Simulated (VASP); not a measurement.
These are LDA (Ceperley-Alder, Perdew-Zunger), VASP's LDA PAW potentials (set 64) (plane waves; VASP 6.6.1) values and carry that method's errors.

VASP ran on this input.

File POSCAR:
```
ZrSe2
1
    1.8670956608    -3.2339047639     0.0000000000
    1.8670956608     3.2339047639     0.0000000000
    0.0000000000     0.0000000000     6.0103320275
Zr Se
1 2
Direct
  0.0000000000   1.0000000000   0.0000000000
  0.3333330000   0.6666670000   0.2663425151
  0.6666670000   0.3333330000   0.7336574849
```

KPOINTS:
```
Automatic mesh
0
Gamma
11 11 6
0 0 0
```

INCAR:
```
! general
SYSTEM =ZrSe2
PREC   =Accurate
ENCUT  =520   ! plane-wave cut-off (eV)
LREAL  =F
LASPH  =T   ! aspherical one-centre terms

! electronic loop
EDIFF  =1E-7   ! SCF stop (eV)
NELM   =100   ! most electronic steps
ALGO   =Normal
LMAXMIX=4   ! l cut-off of mixed one-centre charges

! smearing
ISMEAR =1   ! Methfessel-Paxton
SIGMA  =0.1

! ions
IBRION =2   ! conjugate gradients
NSW    =30   ! most ionic steps
ISIF   =4
EDIFFG =-0.01   ! ionic stop

! output
LWAVE  =F
LCHARG =F
```

POTCAR, in this order: Zr_sv Se (LDA.64 set). Program: vasp_std.

Q: What will the output report for the number of irreducible k-points (NKPTS), largest plane-wave count, number of space-group operations, FFT grid (NGX, NGY, NGZ)?

A: 
| Quantity | Result |
|---|---|
| number of irreducible k-points (NKPTS) | 84 |
| largest plane-wave count | 1971 |
| number of space-group operations | 12 |
| FFT grid (NGX, NGY, NGZ) | 28 × 28 × 48 |

The compound is ZrSe2 in the 1T layered structure. This cell is one point of a volume scan, at 1.03 of the reference volume. Symmetry was kept, so distortions that lower it aren't found.
